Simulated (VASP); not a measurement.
# YGe2 (Fd-3m) in VASP: a series of runs, part 2 of 3

VASP 6.6.1. Earlier steps stand in the parts before.

### Step 4. Single point, r2SCAN

Contents of POSCAR:

```
YGe2
1.0
    0.0000000000      3.9614656662      3.9614656662
    3.9614656662      0.0000000000      3.9614656662
    3.9614656662      3.9614656662      0.0000000000
Y Ge
2 4
Direct
    0.5000000000      0.5000000000      0.5000000000
    0.7500000000      0.7500000000      0.7500000000
    0.1250000000      0.1250000000      0.1250000000
    0.6250000000      0.1250000000      0.1250000000
    0.1250000000      0.1250000000      0.6250000000
    0.1250000000      0.6250000000      0.1250000000
```

Contents of INCAR.step1:

```
SYSTEM = YGe2
PREC     = Accurate       ! precision mode
ENCUT    = 520            ! plane-wave cutoff, eV
ISMEAR   = 0              ! smearing method
SIGMA    = 0.1            ! smearing width, eV
LREAL    = .FALSE.        ! projectors in reciprocal space
LASPH    = .TRUE.         ! aspherical terms in the spheres
NELM     = 60             ! most SCF steps
NBANDS   = 48             ! bands
GGA      = PE             ! functional
ALGO     = Normal         ! electronic algorithm
EDIFF    = 1E-4           ! SCF threshold, eV
LWAVE    = .TRUE.         ! write WAVECAR
LCHARG   = .FALSE.        ! write CHGCAR
```

Contents of INCAR.step2:

```
SYSTEM = YGe2
PREC     = Accurate       ! precision mode
ENCUT    = 520            ! plane-wave cutoff, eV
EDIFF    = 1E-6           ! SCF threshold, eV
ISMEAR   = 0              ! smearing method
SIGMA    = 0.1            ! smearing width, eV
LREAL    = .FALSE.        ! projectors in reciprocal space
LASPH    = .TRUE.         ! aspherical terms in the spheres
NELM     = 60             ! most SCF steps
ALGO     = Normal         ! electronic algorithm
ISIF     = 2              ! what is computed and relaxed
LWAVE    = .FALSE.        ! write WAVECAR
LCHARG   = .TRUE.         ! write CHGCAR
METAGGA  = R2SCAN         ! meta-GGA
LMIXTAU  = .TRUE.       
LELF     = .TRUE.         ! ELF
LVHAR    = .TRUE.       
NBANDS   = 48             ! bands
ISTART   = 1
```

Contents of KPOINTS:

```
regular mesh
0
G
  8 8 8
  0 0 0
```

Potentials or basis: VASP PAW PBE potentials, release 64 (Y_sv, Ge_d).

Started as:

```sh
> cat potpaw_PBE.64/Y_sv/POTCAR potpaw_PBE.64/Ge_d/POTCAR > POTCAR
> cp INCAR.step1 INCAR
> mpirun -np 1 vasp_std > vasp.out
> cp INCAR.step2 INCAR
> mpirun -np 1 vasp_std > vasp.out
```

OUTCAR:

```text
SYSTEM = YGe2
   PREC = Accurate
   ENCUT = 520
   EDIFF = 1E-6
   ISMEAR = 0
   LREAL = .FALSE.
   LASPH = .TRUE.
   NELM = 60
   ISIF = 2
   METAGGA = R2SCAN
   ISTART = 1

 ion  position               nearest neighbor table
   1  0.500  0.500  0.500-   3 3.28   5 3.28   6 3.28   3 3.28   4 3.28   5 3.28   3 3.28   4 3.28
                             6 3.28   4 3.28   5 3.28   6 3.28   2 3.43   2 3.43   2 3.43   2 3.43
   2  0.750  0.750  0.750-   4 3.28   5 3.28   6 3.28   3 3.28   4 3.28   6 3.28   3 3.28   4 3.28
                             5 3.28   3 3.28   5 3.28   6 3.28   1 3.43   1 3.43   1 3.43   1 3.43
   3  0.125  0.125  0.125-   4 2.80   5 2.80   6 2.80   5 2.80   6 2.80   4 2.80   1 3.28   2 3.28
                             1 3.28   2 3.28   1 3.28   2 3.28
   4  0.625  0.125  0.125-   3 2.80   5 2.80   6 2.80   3 2.80   5 2.80   6 2.80   2 3.28   1 3.28
                             1 3.28   2 3.28   2 3.28   1 3.28
   5  0.125  0.125  0.625-   3 2.80   3 2.80   4 2.80   6 2.80   6 2.80   4 2.80   1 3.28   2 3.28
                             1 3.28   2 3.28   1 3.28   2 3.28
   6  0.125  0.625  0.125-   3 2.80   5 2.80   3 2.80   4 2.80   5 2.80   4 2.80   2 3.28   1 3.28
                             2 3.28   2 3.28   1 3.28   1 3.28

  LATTYP: Found a face centered cubic cell.
 ALAT       =     7.9229313324

  Lattice vectors:

 A1 = (   0.0000000000,   3.9614656662,   3.9614656662)
 A2 = (   3.9614656662,   0.0000000000,   3.9614656662)
 A3 = (   3.9614656662,   3.9614656662,   0.0000000000)

Analysis of symmetry for initial positions (statically):
=====================================================================
 Subroutine PRICEL returns:
 Original cell was already a primitive cell.

 Routine SETGRP: Setting up the symmetry group for a
 face centered cubic supercell.

 Subroutine GETGRP returns: Found 48 space group operations
 (whereof 24 operations were pure point group operations)
 out of a pool of 48 trial point group operations.

The static configuration has the point symmetry T_d .
 The point group associated with its full space group is O_h .

Analysis of symmetry for dynamics (positions and initial velocities):
=====================================================================
 Subroutine PRICEL returns:
 Original cell was already a primitive cell.

 Routine SETGRP: Setting up the symmetry group for a
 face centered cubic supercell.

 Subroutine GETGRP returns: Found 48 space group operations
 (whereof 24 operations were pure point group operations)
 out of a pool of 48 trial point group operations.

The dynamic configuration has the point symmetry T_d .
 The point group associated with its full space group is O_h .

 Subroutine INISYM returns: Found 48 space group operations
 (whereof 24 operations are pure point group operations),
 and found     1 'primitive' translations

----------------------------------------------------------------------------------------

                                     Primitive cell

  volume of cell :     124.3362

  direct lattice vectors                    reciprocal lattice vectors
     0.000000000  3.961465666  3.961465666    -0.126215912  0.126215912  0.126215912
     3.961465666  0.000000000  3.961465666     0.126215912 -0.126215912  0.126215912
     3.961465666  3.961465666  0.000000000     0.126215912  0.126215912 -0.126215912

  length of vectors
     5.602358472  5.602358472  5.602358472     0.218612371  0.218612371  0.218612371

[... 67 lines left out ...]
  0.500000  0.250000  0.125000     48.000000
 -0.375000  0.250000  0.125000     24.000000
 [... further k-points ...]
   k-points           NKPTS =     29   k-points in BZ     NKDIM =     29   number of bands    NBANDS=     48
   number of dos      NEDOS =    301   number of ions     NIONS =      6
   total plane-waves  NPLWV =  74088
   dimension x,y,z NGX =    42 NGY =   42 NGZ =   42
   dimension x,y,z NGXF=    84 NGYF=   84 NGZF=   84
   ions per type =               2   4
   NGX,Y,Z   is equivalent  to a cutoff of  12.46, 12.46, 12.46 a.u.
   NGXF,Y,Z  is equivalent  to a cutoff of  24.93, 24.93, 24.93 a.u.
 SYSTEM =  YGe2
   PREC   = accura    normal or accurate (medium, high low for compatibility)
   ISTART =      1    job   : 0-new  1-cont  2-samecut
   ICHARG =      0    charge: 1-file 2-atom 10-const
   ISPIN  =      1    spin polarized calculation?
   LNONCOLLINEAR =      F non collinear calculations
   LSORBIT =      F    spin-orbit coupling
   LASPH  =      T    aspherical Exc in radial PAW
   ENCUT  =  520.0 eV  38.22 Ry    6.18 a.u.  10.42 10.42 10.42*2*pi/ulx,y,z
   NELM   =     60;   NELMIN=  2; NELMDL=  0     # of ELM steps
   EDIFF  = 0.1E-05   stopping-criterion for ELM
   LREAL  =      F    real-space projection
   EDIFFG = 0.1E-04   stopping-criterion for IOM
   NSW    =      0    number of steps for IOM
   IBRION =     -1    ionic relax: 0-MD 1-quasi-New 2-CG
   NFREE  =      0    steps in history (QN), initial steepest desc. (CG)
   ISIF   =      2    stress and relaxation
   ISYM   =      2    0-nonsym 1-usesym 2-fastsym
   POTIM  = 0.5000    time-step for ionic-motion
   TEBEG  =    0.0;   TEEND  =   0.0 temperature during run
   PSTRESS=    0.0 pullay stress
   NELECT =      78.0000    total number of electrons
   NUPDOWN=      -1.0000    fix difference up-down
   EMIN   =  10.00;   EMAX   =-10.00  energy-range for DOS
   EFERMI =   0.00;   METHOD = LEGACY
   ISMEAR =     0;   SIGMA  =   0.10  broadening in eV -4-tet -1-fermi 0-gaus
   EFERMI_NEDOS =   21; number of points for ismear=-14 and -15
   IALGO  =     38    algorithm
   IMIX   =      4    mixing-type and parameters
     AMIX     =   0.40;   BMIX     =  1.00
     AMIX_MAG =   1.60;   BMIX_MAG =  1.00
  volume/ion in A,a.u.               =      20.72       139.84
  Fermi-wavevector in a.u.,A,eV,Ry     =   1.401438  2.648333 26.722219  1.964028
  Thomas-Fermi vector in A             =   2.524299
   LORBIT       =      0    0 simple, 1 ext, 2 COOP (PROOUT), +10 PAW based schemes
   METAGGA = R2SCAN    functional components
   LHFCALC =     F    Hartree Fock is set to
   AEXX    =    0.0000 exact exchange contribution
   IVDW    =     0    specifies the selected vdW correction
   LEPSILON=     F    determine dielectric tensor
   LRPA    =     F    only Hartree local field effects (RPA)
 non-spin polarized calculation
 Gauss-broadening in eV      SIGMA  =   0.10
  energy-cutoff  :      520.00
  volume of cell :      124.34
 maximum number of plane-waves:      3383
 NGX is ok and might be reduce to    42
   NGX = 21   NGY = 21   NGZ = 21

 number of electron      77.9999955 magnetization

 Free energy of the ion-electron system (eV)
  ---------------------------------------------------
  ext. energy  EPLUGINS =         0.00000000
  ---------------------------------------------------
  free energy    TOTEN  =       -97.79560208 eV

  energy without entropy =      -97.77073730  energy(sigma->0) =      -97.78316969

 E-fermi :   6.6161     XC(G=0): -11.9691

 val. band max:        6.6113635361   @ k =   0.3750   0.0000   0.0000
 cond. band min:       6.6220708044   @ k =  -0.2500   0.1250   0.0000
 fundamental gap:      0.0107072683
 Fermi energy:         6.6160766632

 k-point     1 :       0.0000    0.0000    0.0000
  band No.  band energies     occupation
      1     -38.4324      2.00000
      2     -38.3544      2.00000
      3     -19.1084      2.00000
      4     -19.0387      2.00000
      5     -19.0387      2.00000
      6     -19.0387      2.00000
[... 1213 lines left out ...]
     47       9.5247      0.00000
     48      10.4421      0.00000

 [... further k-points ...]

------------------------ aborting loop because EDIFF is reached ----------------------------------------

  FORCE on cell =-STRESS in cart. coord.  units (eV):
  Direction    XX          YY          ZZ          XY          YZ          ZX
  --------------------------------------------------------------------------------------
  -------------------------------------------------------------------------------------
  Total       -0.0937657     -0.0937657     -0.0937657      0.0000000     -0.0000000      0.0000000
  in kB       -1.2082501     -1.2082501     -1.2082501      0.0000000     -0.0000000      0.0000000
  external PRESSURE =      -1.2082501 kB  Pullay stress =       0.0000000 kB

 VOLUME and BASIS-vectors are now :
 -----------------------------------------------------------------------------
  energy-cutoff  :      520.00
  volume of cell :      124.34
      direct lattice vectors                 reciprocal lattice vectors
     0.000000000  3.961465666  3.961465666    -0.126215912  0.126215912  0.126215912
     3.961465666  0.000000000  3.961465666     0.126215912 -0.126215912  0.126215912
     3.961465666  3.961465666  0.000000000     0.126215912  0.126215912 -0.126215912

 POSITION                                       TOTAL-FORCE (eV/Angst)
 -----------------------------------------------------------------------------------
      3.96147      3.96147      3.96147        -0.000000      0.000000      0.000000
      5.94220      5.94220      5.94220        -0.000000     -0.000000     -0.000000
      0.99037      0.99037      0.99037         0.000000     -0.000000     -0.000000
      0.99037      2.97110      2.97110         0.000000     -0.000000     -0.000000
      2.97110      2.97110      0.99037         0.000000     -0.000000     -0.000000
      2.97110      0.99037      2.97110         0.000000     -0.000000     -0.000000
 -----------------------------------------------------------------------------------
    total drift:                                0.000000      0.000000      0.000000

  FREE ENERGIE OF THE ION-ELECTRON SYSTEM (eV)
  ---------------------------------------------------
  free  energy   TOTEN  =       -97.7956020822 eV

  energy  without entropy=      -97.7707372981  energy(sigma->0) =      -97.78316969
```

It took 6.1 min on 1 thread of Intel Xeon 6975P-C (Granite Rapids), shared host; peak memory 0.38 GiB.

What came out:

* Free energy: -97.7956 eV
* Pressure: -0.1 GPa
* Band gap on the k mesh: zero (bands 39 and 40 overlap by 1.42 eV)

Caveat: the PAW data sets were made with another functional, which shifts forces and pressure a little.

(Part 2 of 3 ends here.)

The gap in the log of VASP goes by the Fermi energy; the results here count the filled bands.